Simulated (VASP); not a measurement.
Calculation: PBE GGA, VASP's PBE PAW potentials (set 64) (plane waves; VASP 6.6.1).

VASP input:

**POSCAR**
```
TlBr
1
    3.9900000000     0.0000000000     0.0000000000
    0.0000000000     3.9900000000     0.0000000000
    0.0000000000     0.0000000000     3.9900000000
Tl Br
1 1
Direct
  0.0000000000   0.0000000000   0.0000000000
  0.5000000000   0.5000000000   0.5000000000
```

**INCAR**
```
SYSTEM = TlBr
PREC = Accurate; ENCUT = 400; LREAL = .FALSE.
LASPH = .TRUE.
EDIFF = 1E-6; NELM = 100; ALGO = Normal
LMAXMIX = 4
ISMEAR = 0; SIGMA = 0.05
GGA = PE
IBRION = 2; NSW = 60; ISIF = 3
EDIFFG = -0.01
LWAVE = .FALSE.; LCHARG = .FALSE.
```

KPOINTS:
```
Automatic mesh
0
Gamma
6 6 6
0 0 0
```

POTCAR, in this order: Tl_d Br (PBE.64 set). Program: vasp_std.

The resulting files:

**OUTCAR**
```
 ion  position               nearest neighbor table
   1  0.000  0.000  0.000-   2 3.46   2 3.46   2 3.46   2 3.46   2 3.46   2 3.46   2 3.46   2 3.46
  LATTYP: Found a simple cubic cell.
 ALAT       =     3.9900000000
 Subroutine PRICEL returns:
 Original cell was already a primitive cell.
 Subroutine GETGRP returns: Found 48 space group operations
The static configuration has the point symmetry O_h .
The dynamic configuration has the point symmetry O_h .
 Subroutine INISYM returns: Found 48 space group operations
 Subroutine IBZKPT returns following result:
 Found     20 irreducible k-points:

 Following reciprocal coordinates:
            Coordinates               Weight
  0.000000  0.000000  0.000000      1.000000
  0.166667  0.000000  0.000000      6.000000
  0.333333  0.000000  0.000000      6.000000
  0.500000  0.000000  0.000000      3.000000
  0.166667  0.166667  0.000000     12.000000
  0.333333  0.166667  0.000000     24.000000
  0.500000  0.166667  0.000000     12.000000
  0.333333  0.333333  0.000000     12.000000
  0.500000  0.333333  0.000000     12.000000
  0.500000  0.500000  0.000000      3.000000
  0.166667  0.166667  0.166667      8.000000
  0.333333  0.166667  0.166667     24.000000
  0.500000  0.166667  0.166667     12.000000
  0.333333  0.333333  0.166667     24.000000
  0.500000  0.333333  0.166667     24.000000
  0.500000  0.500000  0.166667      6.000000
  0.333333  0.333333  0.333333      8.000000
  0.500000  0.333333  0.333333     12.000000
  0.500000  0.500000  0.333333      6.000000
  0.500000  0.500000  0.500000      1.000000
   k-points           NKPTS =     20   k-points in BZ     NKDIM =     20   number of bands    NBANDS=     14
   number of dos      NEDOS =    301   number of ions     NIONS =      2
   total plane-waves  NPLWV =  21952
   dimension x,y,z NGX =    28 NGY =   28 NGZ =   28
   dimension x,y,z NGXF=    56 NGYF=   56 NGZF=   56
   ions per type =               1   1
   PREC   = accura    normal or accurate (medium, high low for compatibility)
   ISTART =      0    job   : 0-new  1-cont  2-samecut
   ICHARG =      2    charge: 1-file 2-atom 10-const
   ISPIN  =      1    spin polarized calculation?
   LNONCOLLINEAR =      F non collinear calculations
   LSORBIT =      F    spin-orbit coupling
   INIWAV =      1    electr: 0-lowe 1-rand  2-diag
   ENCUT  =  400.0 eV  29.40 Ry    5.42 a.u.   6.51  6.51  6.51*2*pi/ulx,y,z
   NELM   =    100;   NELMIN=  2; NELMDL= -5     # of ELM steps
   EDIFF  = 0.1E-05   stopping-criterion for ELM
   LREAL  =      F    real-space projection
   NLSPLINE    = F    spline interpolate recip. space projectors
   LMAXMIX     =    4 max onsite mixed and CHGCAR
   VOSKOWN=      0    Vosko Wilk Nusair interpolation
   EDIFFG = -.1E-01   stopping-criterion for IOM
   NSW    =     60    number of steps for IOM
   NBLOCK =      1;   KBLOCK =     60    inner block; outer block
   IBRION =      2    ionic relax: 0-MD 1-quasi-New 2-CG
   NFREE  =      1    steps in history (QN), initial steepest desc. (CG)
   ISIF   =      3    stress and relaxation
   ISYM   =      2    0-nonsym 1-usesym 2-fastsym
   TEIN   =    0.0    initial temperature
   TEBEG  =    0.0;   TEEND  =   0.0 temperature during run
   SMASS  =  -3.00    Nose mass-parameter (am)
   PSTRESS=    0.0 pullay stress
   NELECT =      20.0000    total number of electrons
   EFERMI =   0.00;   METHOD = LEGACY
   ISMEAR =     0;   SIGMA  =   0.05  broadening in eV -4-tet -1-fermi 0-gaus
   IALGO  =     38    algorithm
   LDIAG  =      T    sub-space diagonalisation (order eigenvalues)
   IMIX   =      4    mixing-type and parameters
     AMIX     =   0.40;   BMIX     =  1.00
     AMIX_MAG =   1.60;   BMIX_MAG =  1.00
     AMIN     =   0.10
...
```

OSZICAR:
```
       N       E                     dE             d eps       ncg     rms          rms(c)
DAV:   1     0.810831900740E+02    0.81083E+02   -0.86630E+03   600   0.999E+02
DAV:   2    -0.261916992778E+01   -0.83702E+02   -0.80541E+02   680   0.213E+02
DAV:   3    -0.579066386639E+01   -0.31715E+01   -0.31652E+01   638   0.376E+01
DAV:   4    -0.580696034537E+01   -0.16296E-01   -0.16296E-01   680   0.340E+00
DAV:   5    -0.580712586601E+01   -0.16552E-03   -0.16552E-03   638   0.319E-01    0.277E+00
DAV:   6    -0.556031252499E+01    0.24681E+00   -0.43035E-01   628   0.363E+00    0.163E+00
DAV:   7    -0.553469786571E+01    0.25615E-01   -0.14021E-01   578   0.182E+00    0.872E-01
DAV:   8    -0.553546169056E+01   -0.76382E-03   -0.16951E-02   608   0.958E-01    0.137E-01
DAV:   9    -0.553527855325E+01    0.18314E-03   -0.13113E-03   658   0.217E-01    0.734E-02
DAV:  10    -0.553541237197E+01   -0.13382E-03   -0.31389E-04   572   0.103E-01    0.197E-02
DAV:  11    -0.553540981089E+01    0.25611E-05   -0.40696E-05   602   0.471E-02    0.573E-03
DAV:  12    -0.553541036625E+01   -0.55536E-06   -0.36022E-06   614   0.116E-02
   1 F= -.55354104E+01 E0= -.55354104E+01  d E =-.553541E+01
       N       E                     dE             d eps       ncg     rms          rms(c)
DAV:   1    -0.568218632070E+01   -0.14678E+00   -0.27265E+00   560   0.139E+01    0.219E+00
DAV:   2    -0.556161296698E+01    0.12057E+00   -0.23274E-01   560   0.372E+00    0.701E-01
DAV:   3    -0.554288607727E+01    0.18727E-01   -0.67251E-02   560   0.206E+00    0.535E-01
DAV:   4    -0.554241222099E+01    0.47386E-03   -0.14127E-03   566   0.270E-01    0.634E-02
DAV:   5    -0.554236302099E+01    0.49200E-04   -0.44161E-04   590   0.162E-01    0.218E-02
DAV:   6    -0.554235680129E+01    0.62197E-05   -0.24653E-05   572   0.411E-02    0.827E-03
DAV:   7    -0.554235675726E+01    0.44025E-07   -0.11579E-06   376   0.889E-03
   2 F= -.55423568E+01 E0= -.55423568E+01  d E =-.694639E-02
       N       E                     dE             d eps       ncg     rms          rms(c)
DAV:   1    -0.556853193034E+01   -0.26175E-01   -0.49215E-01   560   0.585E+00    0.919E-01
DAV:   2    -0.554661015904E+01    0.21922E-01   -0.43259E-02   560   0.160E+00    0.295E-01
DAV:   3    -0.554328076878E+01    0.33294E-02   -0.12157E-02   560   0.872E-01    0.218E-01
DAV:   4    -0.554318849711E+01    0.92272E-04   -0.27173E-04   566   0.116E-01    0.214E-02
DAV:   5    -0.554318001057E+01    0.84865E-05   -0.77328E-05   590   0.665E-02    0.987E-03
DAV:   6    -0.554317928138E+01    0.72919E-06   -0.42231E-06   560   0.168E-02
   3 F= -.55431793E+01 E0= -.55431793E+01  d E =-.776892E-02
```

File OUTCAR:
```
------------------------ aborting loop because EDIFF is reached ----------------------------------------
  FORCE on cell =-STRESS in cart. coord.  units (eV):
  Direction    XX          YY          ZZ          XY          YZ          ZX
  --------------------------------------------------------------------------------------
  Total        0.0147725      0.0147725      0.0147725      0.0000000     -0.0000000     -0.0000000
  in kB        0.3582441      0.3582441      0.3582441      0.0000000     -0.0000000     -0.0000000
  external PRESSURE =       0.3582441 kB  Pullay stress =       0.0000000 kB
  volume of cell :       66.07
      direct lattice vectors                 reciprocal lattice vectors
     4.042609495  0.000000000 -0.000000000     0.247364976 -0.000000000  0.000000000
     0.000000000  4.042609495  0.000000000    -0.000000000  0.247364976 -0.000000000
    -0.000000000  0.000000000  4.042609495     0.000000000 -0.000000000  0.247364976
  FREE ENERGIE OF THE ION-ELECTRON SYSTEM (eV)
  ---------------------------------------------------
  free  energy   TOTEN  =        -5.5431792814 eV

  energy  without entropy=       -5.5431792814  energy(sigma->0) =       -5.54317928

 reached required accuracy - stopping structural energy minimisation
```
(Selected blocks of OUTCAR.)

**CONTCAR**
```
TlBr
   1.00000000000000
     4.0426094947668174    0.0000000000000000   -0.0000000000000000
     0.0000000000000000    4.0426094947668174    0.0000000000000000
    -0.0000000000000000    0.0000000000000000    4.0426094947668174
  Tl              Br
     1     1
Direct
     0.0000000000000000    0.0000000000000000    0.0000000000000000
     0.5000000000000000    0.5000000000000000    0.5000000000000000
```

Energy and stress use the plane-wave basis of the starting cell.

The compound is TlBr in the CsCl type structure. This run relaxes it. Symmetry was kept, so distortions that lower it aren't found.
